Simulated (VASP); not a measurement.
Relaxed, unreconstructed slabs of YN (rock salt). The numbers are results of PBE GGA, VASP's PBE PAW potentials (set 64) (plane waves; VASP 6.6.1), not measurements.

Slab and bulk use different k-meshes, so the surface energy is good to a few per cent at best.

Problem. Order the faces (110) [12 atoms], (100) [12 atoms] by surface energy, lowest first.

Solution. (100) [12 atoms] (1.00 J/m²), (110) [12 atoms] (2.10 J/m²)

Runs of the series that failed, ran out of time, didn't relax or are held back are left out, and each face is given by its thickest slab.

The cell is a thin slab with vacuum, built from YN (rock salt).
